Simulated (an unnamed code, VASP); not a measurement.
# AgF: VASP beside the unnamed code, part 2 of 2

Wanted: the spread between two codes on one cell, functional and k mesh. The cell is generated by rule, not measured, and may not be a known phase. The cell is taken from a series of runs on this material, whose earlier steps may have relaxed or scaled it; both programs get it as it stands.

VASP 6.6.1 and the unnamed code.

So far: Set-up; the unnamed code: relaxation of cell and atoms, LDA.

## 3. VASP: relaxation of cell and atoms, LDA

Level of this step: LDA; plane waves and PAW (Ag, F); invented cell (VASP).

The same cell, functional (in two slightly different forms), mesh and smearing now go to VASP, with its own data sets and cutoff.

Lines of VASP's logs that name or quote its potential files are left out.

The input, INCAR:

```
SYSTEM = AgF
PREC = Accurate
ENCUT = 600
EDIFF = 1E-07
NELM = 120
ISMEAR = 1
SIGMA = 0.15
LREAL = .FALSE.
ALGO = Normal
GGA = CA
NBANDS = 44
LASPH = .TRUE.
LORBIT = 11
LWAVE = .FALSE.
LCHARG = .FALSE.
ISIF = 3
IBRION = 2
NSW = 80
EDIFFG = -0.005
GGA_COMPAT = .FALSE.
NELMIN = 4
KPAR = 2
```

The input, POSCAR:

```
AgF
1.0
    5.4035790000      0.0000000000      0.0000000000
    0.0000000000      2.8557320000      0.0000000000
    0.0000000000      0.0000000000      6.7825140000
Ag F
4 4
Direct
    0.7049163156      0.2500000000      0.4313562788
    0.7950837769      0.7500000000      0.9313562788
    0.2950836844      0.7500000000      0.5686437212
    0.2049162231      0.2500000000      0.0686437212
    0.9583970180      0.2500000000      0.6872612427
    0.5416030746      0.7500000000      0.1872612427
    0.0416029820      0.7500000000      0.3127387573
    0.4583969254      0.2500000000      0.8127387573
```

The input, KPOINTS:

```
Automatic mesh
0
Gamma
6 12 6
0 0 0
```

PAW data sets: Ag and F (LDA family, release 64).

On the command line:

```bash
> mpirun -np 2 vasp_std
```

Numbers of over 12 decimals in the logs are rounded to 6 here.

Output:

```text
[banner, memory and clock lines left out]
running    2 mpi-ranks, on    1 nodes
 distrk:  each k-point on    1 cores,    2 groups
 distr:  one band on    1 cores,    1 groups

 POSCAR found type information on POSCAR AgF
 POSCAR found :  2 types and       8 ions
 LDA part: xc-table for (Slater(with rela. corr.)+CA(PZ))
 , standard interpolation
 POSCAR, INCAR and KPOINTS ok, starting setup
 FFT: planning ... GRIDC
 FFT: planning ... GRID_SOFT
 FFT: planning ... GRID
 WAVECAR not read
 entering main loop
       N       E                     dE             d eps       ncg     rms          rms(c)
DAV:   1     0.644411368118E+03    0.64441E+03   -0.43069E+04  9856   0.185E+03
DAV:   2     0.632432488676E+01   -0.63809E+03   -0.61600E+03 10660   0.432E+02
DAV:   3    -0.343438190954E+02   -0.40668E+02   -0.40244E+02 10964   0.111E+02
DAV:   4    -0.347553030927E+02   -0.41148E+00   -0.41095E+00 10488   0.118E+01
DAV:   5    -0.347574910283E+02   -0.21879E-02   -0.21878E-02 10384   0.875E-01    0.151E+01
DAV:   6    -0.316036024233E+02    0.31539E+01   -0.13893E+01 11352   0.298E+01    0.115E+01
DAV:   7    -0.315145468284E+02    0.89056E-01   -0.15044E+00  9916   0.100E+01    0.775E+00
DAV:   8    -0.315045879275E+02    0.99589E-02   -0.86401E-01 10176   0.608E+00    0.241E+00
DAV:   9    -0.314432948970E+02    0.61293E-01   -0.15564E-01 12108   0.359E+00    0.620E-01
DAV:  10    -0.314435149348E+02   -0.22004E-03   -0.30694E-02 10064   0.106E+00    0.121E-01
DAV:  11    -0.314435294124E+02   -0.14478E-04   -0.24999E-04 10580   0.116E-01    0.631E-02
DAV:  12    -0.314434915181E+02    0.37894E-04   -0.11186E-04 10248   0.705E-02    0.324E-02
DAV:  13    -0.314434898537E+02    0.16644E-05   -0.66381E-06 10160   0.158E-02    0.166E-02
DAV:  14    -0.314434887241E+02    0.11296E-05   -0.39073E-06 10608   0.148E-02    0.233E-03
DAV:  15    -0.314434887294E+02   -0.52623E-08   -0.26415E-07  7116   0.343E-03
   1 F= -.31443489E+02 E0= -.31447767E+02  d E =-.314435E+02
[... from here on, the cycles between the ionic steps are left out ...]
   2 F= -.31443653E+02 E0= -.31447906E+02  d E =-.164426E-03
   3 F= -.31443656E+02 E0= -.31447911E+02  d E =-.166811E-03
   4 F= -.31443715E+02 E0= -.31447975E+02  d E =-.593325E-04
  16 F= -.31444602E+02 E0= -.31448654E+02  d E =-.178388E-03
  17 F= -.31444683E+02 E0= -.31448744E+02  d E =-.810143E-04
  18 F= -.31444867E+02 E0= -.31448960E+02  d E =-.264260E-03
  19 F= -.31444850E+02 E0= -.31449019E+02  d E =-.247370E-03
  20 F= -.31444923E+02 E0= -.31449050E+02  d E =-.320487E-03
  21 F= -.31444968E+02 E0= -.31449106E+02  d E =-.455128E-04
  22 F= -.31445055E+02 E0= -.31449227E+02  d E =-.132572E-03
  23 F= -.31445007E+02 E0= -.31449247E+02  d E =-.838181E-04
  24 F= -.31445072E+02 E0= -.31449267E+02  d E =-.149298E-03
 curvature:  -1.40 expect dE=-0.597E-04 dE for cont linesearch -0.980E-08
 trial: gam= 1.08517 g(F)=  0.141E-04 g(S)=  0.285E-04 ort =-0.644E-06 (trialstep = 0.133E+01)
 search vector abs. value=  0.111E-03
 bond charge predicted
       N       E                     dE             d eps       ncg     rms          rms(c)
DAV:   1    -0.314453349803E+02   -0.26268E-03   -0.64583E-02  9856   0.152E+00    0.137E-01
DAV:   2    -0.314451324639E+02    0.20252E-03   -0.24829E-03 10400   0.291E-01    0.367E-02
DAV:   3    -0.314451139337E+02    0.18530E-04   -0.38977E-05 10172   0.669E-02    0.254E-02
DAV:   4    -0.314451102239E+02    0.37098E-05   -0.13161E-05 10548   0.228E-02    0.129E-02
DAV:   5    -0.314451098936E+02    0.33027E-06   -0.39418E-06 10932   0.166E-02    0.425E-03
DAV:   6    -0.314451095749E+02    0.31866E-06   -0.10015E-06 10740   0.111E-02    0.131E-03
DAV:   7    -0.314451095959E+02   -0.20953E-07   -0.24497E-07  7476   0.286E-03
  25 F= -.31445110E+02 E0= -.31449318E+02  d E =-.373960E-04
 trial-energy change:   -0.000037  1 .order   -0.000037   -0.000056   -0.000019
 step:   1.9906(harm=  1.9906)  dis= 0.00183  next Energy=   -31.445114 (dE=-0.418E-04)
 reached required accuracy - stopping structural energy minimisation
```

OUTCAR, selected parts (step 3):

```text
ion  position               nearest neighbor table
   1  0.705  0.250  0.431-   5 2.21   6 2.36   6 2.36   7 2.45   7 2.45   3 2.79   3 2.79
   2  0.795  0.750  0.931-   6 2.21   5 2.36   5 2.36   8 2.45   8 2.45   4 2.79   4 2.79
   3  0.295  0.750  0.569-   7 2.21   8 2.36   8 2.36   5 2.45   5 2.45   1 2.79   1 2.79
   4  0.205  0.250  0.069-   8 2.21   7 2.36   7 2.36   6 2.45   6 2.45   2 2.79   2 2.79
   5  0.958  0.250  0.687-   1 2.21   2 2.36   2 2.36   3 2.45   3 2.45
   6  0.542  0.750  0.187-   2 2.21   1 2.36   1 2.36   4 2.45   4 2.45
   7  0.042  0.750  0.313-   3 2.21   4 2.36   4 2.36   1 2.45   1 2.45
   8  0.458  0.250  0.813-   4 2.21   3 2.36   3 2.36   2 2.45   2 2.45

  LATTYP: Found a simple orthorhombic cell.
 ALAT       =     2.8557320000
 B/A-ratio  =     1.8921870119
 C/A-ratio  =     2.3750527010

 Subroutine GETGRP returns: Found  8 space group operations
 (whereof  2 operations were pure point group operations)

The static configuration has the point symmetry S_2 .
 The point group associated with its full space group is D_2h.

 Found    112 irreducible k-points:

   k-points           NKPTS =    112   k-points in BZ     NKDIM =    112   number of bands    NBANDS=     44

   dimension x,y,z NGX =    48 NGY =   24 NGZ =   54
   dimension x,y,z NGXF=    96 NGYF=   48 NGZF=  108

   ENCUT  =  600.0 eV  44.10 Ry    6.64 a.u.  10.79  5.70 13.55*2*pi/ulx,y,z

   NELECT =      72.0000    total number of electrons

 k-points in reciprocal lattice and weights: Automatic mesh
   0.00000000  0.00000000  0.00000000       0.002
   0.16666667  0.00000000  0.00000000       0.005
   0.33333333  0.00000000  0.00000000       0.005
   0.50000000  0.00000000  0.00000000       0.002
   0.00000000  0.08333333  0.00000000       0.005
   0.16666667  0.08333333  0.00000000       0.009
   0.33333333  0.08333333  0.00000000       0.009
   0.50000000  0.08333333  0.00000000       0.005
   0.00000000  0.16666667  0.00000000       0.005
[...]
0.33333333  0.50000000  0.50000000       0.005
   0.50000000  0.50000000  0.50000000       0.002

 average (electrostatic) potential at core
       1 -72.7792       2 -72.7792       3 -72.7792       4 -72.7792       5 -74.0378
       6 -74.0378       7 -74.0378       8 -74.0378

 E-fermi :   4.1954

 k-point     1 :       0.0000    0.0000    0.0000
  band No.  band energies     occupation
    ...
     33       3.5135      2.00000
     34       3.7139      2.00006
     35       3.7298      2.00010
     36       3.7586      2.00030
     37       4.1348      1.62590
     38       6.9190     -0.00000
     39       9.2359      0.00000
     40      10.6873      0.00000
     41      10.9305      0.00000
     42      11.5350      0.00000
    ...

 k-point     2 :       0.1667    0.0000    0.0000
  band No.  band energies     occupation
    ...
     33       3.3781      2.00000
     34       3.6719      2.00001
     35       3.8321      2.00326
     36       3.8459      2.00479
     37       4.2217      0.70788
     38       6.7294     -0.00000
     39       9.4896      0.00000
     40       9.8967      0.00000
     41      10.2894      0.00000
     42      12.6267      0.00000
    ...

 k-point     3 :       0.3333    0.0000    0.0000
  band No.  band energies     occupation
    ...
     32       3.4187      2.00000
     33       3.4835      2.00000
     34       3.6639      2.00001
     35       3.9190      2.02572
     36       4.0047      2.07029
     37       4.5559     -0.00352
     38       6.1629     -0.00000
     39       9.3059      0.00000
     40       9.5629      0.00000
     41      10.1883      0.00000
    ...

  Total        0.0006857     -0.0210893      0.0347738      0.0000000      0.0000000      0.0000000
  in kB        0.0105506     -0.3245160      0.5350876      0.0000000      0.0000000      0.0000000
  external PRESSURE =       0.0737074 kB  Pullay stress =       0.0000000 kB

  energy-cutoff  :      600.00
  volume of cell :      104.12
      direct lattice vectors                 reciprocal lattice vectors
     5.449282541 -0.000000000  0.000000000     0.183510397 -0.000000000  0.000000000
     0.000000000  2.862854562  0.000000000     0.000000000  0.349301712  0.000000000
     0.000000000  0.000000000  6.674191131     0.000000000  0.000000000  0.149830890

 POSITION                                       TOTAL-FORCE (eV/Angst)
 -----------------------------------------------------------------------------------
      3.84465      0.71571      2.90475         0.000734     -0.000000     -0.000565
      4.32928      2.14714      6.24185        -0.000734      0.000000     -0.000565
      1.60464      2.14714      3.76944        -0.000734      0.000000      0.000565
      1.12000      0.71571      0.43234         0.000734     -0.000000      0.000565
      5.26749      0.71571      4.61095         0.001285     -0.000000      0.003791
      2.90643      2.14714      1.27386        -0.001285      0.000000      0.003791
      0.18179      2.14714      2.06324        -0.001285      0.000000     -0.003791
      2.54285      0.71571      5.40033         0.001285     -0.000000     -0.003791
 -----------------------------------------------------------------------------------
    total drift:                               -0.002018     -0.000000      0.001458

  FREE ENERGIE OF THE ION-ELECTRON SYSTEM (eV)
  ---------------------------------------------------
  free  energy   TOTEN  =       -31.4451095959 eV

  energy  without entropy=      -31.4577354679  energy(sigma->0) =      -31.44931822

 reached required accuracy - stopping structural energy minimisation

 total charge
# of ion       s       p       d       tot
------------------------------------------
    1        0.243   0.201   9.304   9.747
    2        0.243   0.201   9.304   9.747
    3        0.243   0.201   9.304   9.747
    4        0.243   0.201   9.304   9.747
    5        1.731   4.273   0.000   6.004
    6        1.731   4.273   0.000   6.004
    7        1.731   4.273   0.000   6.004
    8        1.731   4.273   0.000   6.004
--------------------------------------------------
tot          7.896  17.894  37.214  63.004

[... 3 further parts left out ...]
```

CONTCAR:

```
AgF
   1.00000000000000
     5.4492825412289525   -0.0000000000000000    0.0000000000000000
     0.0000000000000000    2.8628545622796318    0.0000000000000000
     0.0000000000000000    0.0000000000000000    6.6741911310858262
  Ag              F
     4     4
Direct
     0.7055323807171384    0.2500000000000000    0.4352219283719616
     0.7944677117828639    0.7500000000000000    0.9352219283719616
     0.2944676192828615    0.7500000000000000    0.5647780716280384
     0.2055322882171362    0.2500000000000000    0.0647780716280384
     0.9666399586614258    0.2500000000000000    0.6908631193931982
     0.5333601339385712    0.7500000000000000    0.1908631193931982
     0.0333600413385743    0.7500000000000000    0.3091368806068017
     0.4666398660614287    0.2500000000000000    0.8091368806068018
```

The run keeps the 8 symmetry operations of its start, so it cannot find a distortion of lower symmetry.

## 4. Comparison

Known differences besides the PAW data sets themselves: the two LDA forms differ slightly; the data sets differ in valence electrons: 104 a cell in the unnamed code, 72 in VASP; the data sets hold 104 valence electrons in the unnamed code (default PAW (the set named soft_2) files) and 72 in VASP; the cutoff is 420 eV in the unnamed code and 600 eV in VASP; the unnamed code makes its cores anew for this functional, VASP keeps those of its LDA data sets; the unnamed code adds a Pulay correction to the stress that steers its cell, VASP none. Total energies have different zeros and are not compared.

The two programs side by side:

```csv
quantity,unnamed code,VASP,difference
volume (Å³),104.62,104.12,+0.48 %
"edge a after relaxation, in the typed setting (Å)",5.411,5.449,-0.70 %
"edge b after relaxation, in the typed setting (Å)",2.856,2.863,-0.24 %
"edge c after relaxation, in the typed setting (Å)",6.770,6.674,+1.43 %
```

## 5. Outcome

* difference in edge c after relaxation, in the typed setting (relaxation of cell and atoms, LDA): 1.4 %

The difference in edge c after relaxation, in the typed setting is 1.4 % (relaxation of cell and atoms, LDA), beyond the 1.2 % picked in this series as the mark of a large difference, as far as the stopping tolerances let one tell. Differences of this kind measure data sets and numerical settings, not the functional's error against experiment.

[Lines on the potential files, build, host, timing and source positions are cut from VASP's logs without a mark.]

[Logs are printed without paths, hosts, clocks, repeated set-up lines and the standing remarks that a program may print on its own settings, such as how far it seeks lower states.]

[Hosts, paths, dates, database ids (printed as entryN), source tags and the programs' standing remarks are cut or masked in the printed files.]
